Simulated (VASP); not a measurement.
LuSb (zincblende type (invented)), 2 atoms in the cell. Symmetry: F-43m, No. 216, cubic system. The conventional cell has a = 6.745 Å, b = 6.745 Å, c = 6.745 Å, α = 90.00°, β = 90.00°, γ = 90.00°. Within 3.8 Å of Lu (site symmetry -43m) lie 4 Sb at 2.92 Å. Sb (site symmetry -43m) has 4 Lu at 2.92 Å within 3.8 Å. 

```yaml
Program: VASP 6.6.1
Task: single point
Functional: PBEsol
Potentials_or_basis: VASP PAW PBE potentials, release 64 (Lu, Sb)
Cutoff: 520 eV
k_mesh: 6 × 6 × 6
Occupations: gaussian, width 0.02 eV
Spin: no spin polarisation
Dipole_correction: no
Further_INCAR_settings: ALGO = Normal; EDIFF = 1e-06; NBANDS = 22
```

Potentials or basis: VASP PAW PBE potentials, release 64 (Lu, Sb).

The run is started by

```sh
$ cat potpaw_PBE.64/Lu/POTCAR potpaw_PBE.64/Sb/POTCAR > POTCAR
$ mpirun -np 1 vasp_std > vasp.out
```

Hardware: 1 thread of Intel(R) Xeon(R) 6975P-C (Granite Rapids), with other jobs on the host.

How long does it take, and how much memory?

Run time: 16 s on 1 thread of Intel(R) Xeon(R) 6975P-C (Granite Rapids), on a shared host, peak memory 0.21 GiB. Counts: scf iterations 12, k points 16.
